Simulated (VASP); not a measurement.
# A VASP study of NaOs (PBE): structure first, properties next, part 2 of 5

Aim: relax NaOs, then compute properties on the relaxed cell. The cell is invented: it takes the structure of a Materials Project entry for NaPt (space group 187 there), with some of its atoms replaced by other elements, volume scaled by an estimate. It may not be a known or stable phase. The atoms of the start are displaced at random from the sites of a P-6m2 cell.

VASP 6.6.1, plane waves and PAW; the level of theory is named at each step.

Still holding for the runs below: This run has no spin polarisation. Its electron count is odd, so without a moment it is a metal by construction. The k-mesh is coarse for a metal.

So far. Step 2 (Full relaxation (PBE)): It ends with a largest force of 0.010 eV/Å and a pressure of 0.05 GPa. Step 3 (Second relaxation): It ends with a largest force of 0.009 eV/Å and a pressure of -0.01 GPa. The volume moved by only 0.05 %, so the volume is settled.

**4. Single point with fields (PBE)**

Level of this step: PBE; plane waves and PAW (Os, Na_pv); invented cell (VASP).

A single point on the relaxed cell gives a clean self-consistent state, with density, ELF and potential written out.

Contents of INCAR:

```
SYSTEM = NaOs
PREC = Accurate
ENCUT = 400
EDIFF = 1E-06
NELM = 100
ISMEAR = 1
SIGMA = 0.2
LREAL = .FALSE.
ALGO = Normal
GGA = PE
NBANDS = 13
LORBIT = 11
LWAVE = .FALSE.
LCHARG = .TRUE.
ISIF = 2
LELF = .TRUE.
LVHAR = .TRUE.
```

Contents of POSCAR:

```
NaOs
1.0
    5.2388083620      0.0000000000      0.0000000000
    0.0000000000      1.3483927934      2.3330862073
    0.0000000000     -1.3483927934      2.3330862073
Os Na
1 1
Direct
    0.5000000000      0.3311245757      0.3311245757
    0.0000000000      0.6685079653      0.6685079653
```

Contents of KPOINTS:

```
Automatic mesh
0
Gamma
5 11 11
0 0 0
```

Potentials, in the order of the species: Os and Na_pv (PBE family, release 64).

Launch:

```console
$ mpirun -np 1 vasp_std
```

Log:

```text
[... set-up lines as in an earlier step ...]
 entering main loop
       N       E                     dE             d eps       ncg     rms          rms(c)
DAV:   1     0.855510425762E+02    0.85551E+02   -0.66410E+03  2838   0.108E+03
DAV:   2    -0.670591933780E+01   -0.92257E+02   -0.82794E+02  2893   0.311E+02
DAV:   3    -0.118182735907E+02   -0.51124E+01   -0.48781E+01  3648   0.750E+01
DAV:   4    -0.118902887972E+02   -0.72015E-01   -0.71836E-01  3108   0.837E+00
DAV:   5    -0.118909910134E+02   -0.70222E-03   -0.70218E-03  3643   0.879E-01    0.103E+01
DAV:   6    -0.112903444740E+02    0.60065E+00   -0.80188E-01  3437   0.712E+00    0.368E+00
DAV:   7    -0.111675788718E+02    0.12277E+00   -0.10949E-01  3278   0.313E+00    0.129E+00
DAV:   8    -0.111416775710E+02    0.25901E-01   -0.25575E-02  3475   0.153E+00    0.169E-01
DAV:   9    -0.111417579526E+02   -0.80382E-04   -0.12748E-03  3338   0.471E-01    0.549E-02
DAV:  10    -0.111417749649E+02   -0.17012E-04   -0.63440E-05  3488   0.885E-02    0.155E-02
DAV:  11    -0.111417741191E+02    0.84584E-06   -0.71758E-06  3428   0.453E-02
   1 F= -.11141774E+02 E0= -.11142417E+02  d E =0.192931E-02
```

Elapsed: 15 s, on 1 MPI rank of Intel Xeon Platinum 8259CL at 2.50GHz (Skylake/Cascade Lake), shared host; peak memory 0.15 GiB.

Parts of OUTCAR (step 4):

```text
  LATTYP: Found a base centered orthorhombic cell.
 ALAT       =     2.6967855868
 B/A-ratio  =     1.7302719346
 C/A-ratio  =     1.9426121185

The static configuration has the point symmetry C_2v.

 Found    108 irreducible k-points:

   ENCUT  =  400.0 eV  29.40 Ry    5.42 a.u.   8.54  4.39  4.39*2*pi/ulx,y,z

   NELECT =      15.0000    total number of electrons

 E-fermi :   5.0515

 k-point     1 :       0.0000    0.0000    0.0000
  band No.  band energies     occupation
    ...
      4      -2.8601      2.00000
      5       0.8392      2.00000
      6       3.2331      2.00000
      7       3.2555      2.00000
      8       4.6384      2.01288
      9       6.3162     -0.00000
     10       6.3234     -0.00000
     11       8.3069     -0.00000
     12      20.0076      0.00000
     13      21.0572      0.00000

 k-point     2 :       0.2000    0.0000    0.0000
  band No.  band energies     occupation
    ...
      4      -2.7632      2.00000
      5       0.9655      2.00000
      6       3.2327      2.00000
      7       3.2551      2.00000
      8       3.7468      2.00000
      9       6.3148     -0.00000
     10       6.3216     -0.00000
     11       9.4150      0.00000
     12      18.6277      0.00000
     13      21.1304      0.00000

  Total       -0.0041049      0.0076105      0.0100191      0.0000000      0.0000000      0.0000000
  in kB       -0.1995277      0.3699249      0.4870008      0.0000000      0.0000000      0.0000000
  external PRESSURE =       0.2191326 kB  Pullay stress =       0.0000000 kB

 POSITION                                       TOTAL-FORCE (eV/Angst)
 -----------------------------------------------------------------------------------
      2.61940      0.00000      1.54508         0.000000      0.000000      0.008997
      0.00000      0.00000      3.11937         0.000000      0.000000     -0.008997
 -----------------------------------------------------------------------------------
    total drift:                                0.000000      0.000000     -0.000624

  FREE ENERGIE OF THE ION-ELECTRON SYSTEM (eV)
  ---------------------------------------------------
  free  energy   TOTEN  =       -11.1417741191 eV

  energy  without entropy=      -11.1437034245  energy(sigma->0) =      -11.14241722

[... 5 parts as in an earlier step ...]

[... 7 further parts left out ...]
```

Numbers from this step:

| Property | Result |
| --- | --- |
| SCF cycles | 11 |
| Fermi energy | 5.051 eV |
| pressure | 0.02191 GPa |

Valence electrons inside each PAW sphere by angular momentum. Sphere charges, by row:

```csv
atom,s (e),p (e),d (e),tot (e)
Os1,0.695,0.557,5.877,7.129
Na2,0.121,6.018,0,6.139
```

ELF in the ac plane at fractional y = 0.331, with atoms of Os within 0.2 Å of it. It is the smooth field of the valence electrons, not physical close to the nuclei.

Values, 8 rows by 14 columns, each cell a mean:
```
0.21 0.08 0.08 0.28 0.38 0.38 0.40 0.41 0.39 0.38 0.36 0.18 0.04 0.15
0.21 0.09 0.08 0.28 0.38 0.39 0.40 0.41 0.40 0.39 0.36 0.18 0.05 0.16
0.10 0.05 0.14 0.34 0.34 0.29 0.29 0.30 0.28 0.31 0.37 0.26 0.07 0.08
0.03 0.08 0.30 0.46 0.40 0.23 0.09 0.07 0.13 0.33 0.45 0.42 0.17 0.04
0.07 0.20 0.49 0.58 0.54 0.25 0.02 0.02 0.09 0.43 0.57 0.57 0.35 0.10
0.07 0.20 0.49 0.58 0.54 0.26 0.02 0.02 0.09 0.44 0.57 0.57 0.35 0.11
0.04 0.09 0.33 0.48 0.43 0.23 0.07 0.05 0.12 0.35 0.47 0.45 0.19 0.05
0.07 0.04 0.15 0.36 0.34 0.27 0.26 0.26 0.25 0.30 0.37 0.27 0.06 0.05
```
Columns run along a (5.2 Å), rows up along c (2.7 Å). Atoms in or near the plane, at fractional coordinates: Os at (0.50, 0.33).

Electrostatic potential energy in the ac plane at fractional y = 0.331, with atoms of Os within 0.2 Å of it. With pseudopotentials it is smooth inside the atoms' cores, unlike the true potential.

Ten even steps from '0' (-39 eV) to '9' (2 eV), each cell a mean:
```
68999988899997
68999988899997
78999755689998
89998521369999
99997300158999
99997300158999
89998421369999
88999754689998
```
Columns run along a (5.2 Å; values clipped at the 3rd and 97th percentile), rows up along c (2.7 Å). Atoms in or near the plane, at fractional coordinates: Os at (0.50, 0.33).

Valence density in the ac plane at fractional y = 0.331, with atoms of Os within 0.2 Å of it. It is the smooth field of the valence electrons, not physical close to the nuclei.

Ten even steps from '_' (0.1 e/Å³) to '@' (1.7 e/Å³), each cell a mean:
```
..________..::::::..______..
..________..::::::..______..
________..::--==--..________
________::==**##++--..______
______..--##@@@@%%++..______
______..--##@@@@%%++..______
________::==**##++--..______
________..::====--..________
```
Columns run along a (5.2 Å), rows up along c (2.7 Å). Atoms in or near the plane, at fractional coordinates: Os at (0.50, 0.33).

In this run the pressure is 0.02 GPa, small enough to go on.

**5. Band structure (PBE)**

The mesh alone shows little of the dispersion and can miss band extrema, so KPOINTS_OPT adds a path through the symmetry points after the self-consistent cycle.

Contents of INCAR:

```
SYSTEM = NaOs
PREC = Accurate
ENCUT = 400
EDIFF = 1E-06
NELM = 100
ISMEAR = 1
SIGMA = 0.2
LREAL = .FALSE.
ALGO = Normal
GGA = PE
NBANDS = 19
LORBIT = 11
LWAVE = .FALSE.
LCHARG = .FALSE.
```

POSCAR is that of step 4.

KPOINTS is that of step 4.

Contents of KPOINTS_OPT:

```
Line mode
16
Line-mode
Reciprocal
  0.00000000   0.00000000   0.00000000 GAMMA
  0.00000000   0.33350477  -0.33350477 X

  0.00000000   0.33350477  -0.33350477 X
  0.00000000   0.00000000  -0.50000000 S

  0.00000000   0.00000000  -0.50000000 S
 -0.50000000   0.00000000  -0.50000000 R

 -0.50000000   0.00000000  -0.50000000 R
 -0.50000000   0.33350477  -0.33350477 A

 -0.50000000   0.33350477  -0.33350477 A
 -0.50000000   0.00000000   0.00000000 Z

 -0.50000000   0.00000000   0.00000000 Z
  0.00000000   0.00000000   0.00000000 GAMMA

  0.00000000   0.00000000   0.00000000 GAMMA
  0.00000000  -0.50000000  -0.50000000 Y

  0.00000000  -0.50000000  -0.50000000 Y
  0.00000000  -0.33350477  -0.66649523 X1

  0.00000000  -0.33350477  -0.66649523 X1
 -0.50000000  -0.33350477  -0.66649523 A1

 -0.50000000  -0.33350477  -0.66649523 A1
 -0.50000000  -0.50000000  -0.50000000 T

 -0.50000000  -0.50000000  -0.50000000 T
  0.00000000  -0.50000000  -0.50000000 Y

 -0.50000000   0.00000000   0.00000000 Z
 -0.50000000  -0.50000000  -0.50000000 T
```

Launch:

```console
$ mpirun -np 1 vasp_std
```

Log:

```text
[... set-up lines as in an earlier step ...]
 entering main loop
       N       E                     dE             d eps       ncg     rms          rms(c)
DAV:   1     0.972700120507E+02    0.97270E+02   -0.59061E+03  4175   0.742E+02
DAV:   2    -0.662844364170E+01   -0.10390E+03   -0.91703E+02  4171   0.245E+02
DAV:   3    -0.118433254528E+02   -0.52149E+01   -0.51172E+01  4933   0.538E+01
DAV:   4    -0.118906568792E+02   -0.47331E-01   -0.47301E-01  4721   0.505E+00
DAV:   5    -0.118909992534E+02   -0.34237E-03   -0.34237E-03  4682   0.438E-01    0.103E+01
DAV:   6    -0.112893312910E+02    0.60167E+00   -0.38830E-01  5715   0.487E+00    0.360E+00
DAV:   7    -0.111676286621E+02    0.12170E+00   -0.96691E-02  4796   0.221E+00    0.131E+00
DAV:   8    -0.111416270768E+02    0.26002E-01   -0.15279E-02  5037   0.107E+00    0.160E-01
DAV:   9    -0.111417415952E+02   -0.11452E-03   -0.11809E-03  4633   0.312E-01    0.674E-02
DAV:  10    -0.111417738017E+02   -0.32207E-04   -0.75104E-05  4754   0.813E-02    0.158E-02
DAV:  11    -0.111417741870E+02   -0.38528E-06   -0.78300E-06  5089   0.359E-02
   1 F= -.11141774E+02 E0= -.11142417E+02  d E =0.192843E-02
 Start KPOINTS_OPT (optional k-point list driver)
k-point batch [1-108\192]
       N       E                     dE             ncg
DAV:   1     0.982407239749E+03   -0.42536E+05     4151
DAV:   2    -0.101140431827E+05   -0.11096E+05     4134
DAV:   3    -0.107003611920E+05   -0.58632E+03     5021
DAV:   4    -0.107055828553E+05   -0.52217E+01     4804
DAV:   5    -0.107056251318E+05   -0.42277E-01     4748
DAV:   6    -0.107056258125E+05   -0.68061E-03     4917
DAV:   7    -0.107056258262E+05   -0.13769E-04     4558
DAV:   8    -0.107056258268E+05   -0.61807E-06     3623
k-point batch [109-192\192]
       N       E                     dE             ncg
DAV:   1     0.411468298264E+04   -0.45981E+05     3252
DAV:   2    -0.459849987752E+04   -0.87132E+04     3249
DAV:   3    -0.508118253925E+04   -0.48268E+03     3668
DAV:   4    -0.508551579961E+04   -0.43333E+01     3691
DAV:   5    -0.508555109990E+04   -0.35300E-01     3595
DAV:   6    -0.508555164939E+04   -0.54949E-03     3811
DAV:   7    -0.508555165972E+04   -0.10335E-04     3495
DAV:   8    -0.508555166016E+04   -0.44053E-06     2671
```

Wall time 41 s (1 MPI rank); peak memory 0.19 GiB.

Parts of OUTCAR (step 5):

```text
   k-points           NKPTS =    108   k-points in BZ     NKDIM =    108   number of bands    NBANDS=     19

   NELECT =      15.0000    total number of electrons

 E-fermi :   5.0517

 k-point     1 :       0.0000    0.0000    0.0000
  band No.  band energies     occupation
    ...
      4      -2.8600      2.00000
      5       0.8393      2.00000
      6       3.2333      2.00000
      7       3.2557      2.00000
      8       4.6385      2.01285
      9       6.3164     -0.00000
     10       6.3236     -0.00000
     11       8.3070     -0.00000
     12      20.0077      0.00000
     13      21.0573      0.00000
    ...

  Total       -0.0177085     -0.0036843     -0.0012803      0.0000000      0.0000000      0.0000000
  in kB       -0.8607593     -0.1790834     -0.0622324      0.0000000      0.0000000      0.0000000
  external PRESSURE =      -0.3673584 kB  Pullay stress =       0.0000000 kB

 POSITION                                       TOTAL-FORCE (eV/Angst)
 -----------------------------------------------------------------------------------
      2.61940      0.00000      1.54508         0.000000      0.000000      0.008997
      0.00000      0.00000      3.11937         0.000000      0.000000     -0.008997
 -----------------------------------------------------------------------------------
    total drift:                                0.000000      0.000000     -0.000623

  FREE ENERGIE OF THE ION-ELECTRON SYSTEM (eV)
  ---------------------------------------------------
  free  energy   TOTEN  =       -11.1417741870 eV

  energy  without entropy=      -11.1437026204  energy(sigma->0) =      -11.14241700

[... 8 parts as in an earlier step ...]

[... 8 further parts left out ...]
```

Spin-orbit coupling is off here; with elements this heavy it splits and shifts levels by tenths of an eV or more.

Numbers from this step:

* bands: 19
* Fermi energy: 5.052 eV
* pressure: -0.03674 GPa

Electronic bands along the path, in eV, zero at the Fermi level; # counts the bands kept:

```csv
point,#2,#3,#4,#5,#6,#7,#8,#9
Γ,-4.21,-1.82,-1.80,-0.41,1.26,1.27,3.26,14.96
0.47 of the way,-3.18,-2.71,-2.64,0.36,0.97,3.86,4.57,10.90
X,-2.48,-2.45,-2.41,-0.94,5.15,5.54,7.61,7.76
0.47 of the way,-3.40,-1.16,-0.99,-0.67,4.34,5.78,6.65,8.42
S,-3.80,-1.37,0.24,1.10,3.32,5.45,5.74,7.50
0.53 of the way,-3.89,-1.17,0.24,1.44,3.32,3.63,6.85,7.28
R,-3.96,-0.98,0.25,1.76,2.87,3.32,6.41,7.64
0.47 of the way,-3.63,-0.85,-0.81,-0.20,3.55,5.33,6.58,7.23
A,-2.53,-2.43,-2.41,-0.65,4.51,6.51,6.51,7.71
0.47 of the way,-3.36,-3.34,-1.73,0.06,1.24,1.84,9.92,11.45
Z,-3.42,-2.97,-1.82,-1.80,1.26,1.27,6.36,11.42
0.47 of the way,-3.98,-1.82,-1.80,-1.76,1.26,1.27,4.97,12.90
Γ,-4.21,-1.82,-1.80,-0.41,1.26,1.27,3.26,14.96
0.53 of the way,-3.26,-2.73,-1.92,0.54,0.67,3.66,4.51,10.49
Y,-3.81,-1.36,0.23,1.10,3.32,5.50,5.77,7.48
0.53 of the way,-3.40,-1.16,-0.99,-0.66,4.32,5.82,6.68,8.43
X1,-2.48,-2.45,-2.41,-0.94,5.15,5.54,7.61,7.76
0.47 of the way,-2.50,-2.43,-2.41,-0.82,5.14,5.55,6.85,7.98
A1,-2.53,-2.43,-2.41,-0.65,4.51,6.51,6.51,7.71
0.47 of the way,-3.53,-1.04,-0.81,-0.51,3.72,5.66,6.58,7.14
T,-3.96,-0.96,0.24,1.76,2.91,3.32,6.37,7.66
0.47 of the way,-3.89,-1.16,0.23,1.44,3.32,3.67,6.83,7.31
Y,-3.81,-1.36,0.23,1.10,3.32,5.50,5.77,7.48
jump to Z,-3.42,-2.97,-1.82,-1.80,1.26,1.27,6.36,11.42
0.53 of the way,-3.36,-2.60,-1.71,0.54,0.67,0.74,9.45,11.41
T,-3.96,-0.96,0.24,1.76,2.91,3.32,6.37,7.66
```

Of the projections kept (Os, Na), the largest for each band there; the rest of the weight can lie on other orbitals:

```
point       #2       #3       #4       #5       #6       #7       #8       #9
    Γ  Os 0.85  Os 1.00  Os 1.00  Os 0.76  Os 1.00  Os 1.00  Os 0.62  Os 0.52
    X  Os 0.99  Os 1.00  Os 0.98  Os 0.96  Na 0.55  Os 0.85  Os 0.67  Os 1.00
    S  Os 0.99  Os 0.94  Os 1.00  Os 0.86  Os 1.00  Os 0.93  Os 0.71  Os 0.63
    R  Os 0.98  Os 1.00  Os 1.00  Os 0.95  Na 0.62  Os 1.00  Na 0.66  Os 0.99
    A  Os 0.98  Os 1.00  Os 1.00  Os 1.00  Na 0.60  Os 1.00  Na 0.66  Os 1.00
    Z  Na 0.61  Os 0.95  Os 1.00  Os 1.00  Os 1.00  Os 1.00  Os 0.67  Os 0.64
```

The electronic bands as a text plot (rows in eV, shown from -7.9 to 6.9 only; labels by their first letter):

```
    6.5 |         *  *******      *           *   ********      *
    5.9 |     ** ****    *  *      *       *****  *       *
    5.3 |    *  *   *                     ***   **   *    *
    4.7 |   ** * *         * *      *    *     *  **     *
    4.1 |  ** *   *  *  * * *           * *   *     * *
    3.5 |**        ***** *           *** *  **       * ****     *
    2.9 |  * *         **    **         *  *          **       **
    2.2 | *                                                    *
    1.6 |*            **      *       **  *            **       *
    1.0 |****       **  *      **********   **        *  ******
    0.4 |   *      *****       **        ****          **** *****
   -0.2 |  * *     *    **    * *     * *    **      **      *
   -0.8 |*    *****   ********       * *  *   ***********   *   *
   -1.5 |**   **  ****    *   *  **    *    ****    *    ***  **
   -2.1 |*** * * *        * *  * ********* *               ****
   -2.7 |  ** ****         * *  ****    ***     ****       ***
   -3.3 |  ***** **      ** ********    ****  **    *      ****
   -3.9 |**  *     ******     *     ****    **       ******    **
   -4.5 |         *      *                    *      *
   -5.1 |   *      *    *      *          *  *        *       **
   -5.8 |           ****                 * **          ****  *  *
   -6.4 |  *                    *       *                   *
   -7.0 |                        *                         *
   -7.6 |**                       ******
         Γ      X   S  R   A       Z  Γ     Y   X  A   T Y|Z    T
```

There is no gap at this level.

[end of part 2 of 5]

[Lines on the potential files, build, host, timing and source positions are cut from VASP's logs without a mark.]

[Logs are printed without paths, hosts, clocks, repeated set-up lines and the standing remarks that a program may print on its own settings, such as how far it seeks lower states.]

[Hosts, paths, dates, database ids (printed as entryN), source tags and the programs' standing remarks are cut or masked in the printed files.]

[A measured line is paired with the nearest computed mode of its activity, which favours agreement.]

[In band tables of VASP the shares of atoms and orbitals are scaled to a sum of 1 inside the atoms' spheres.]
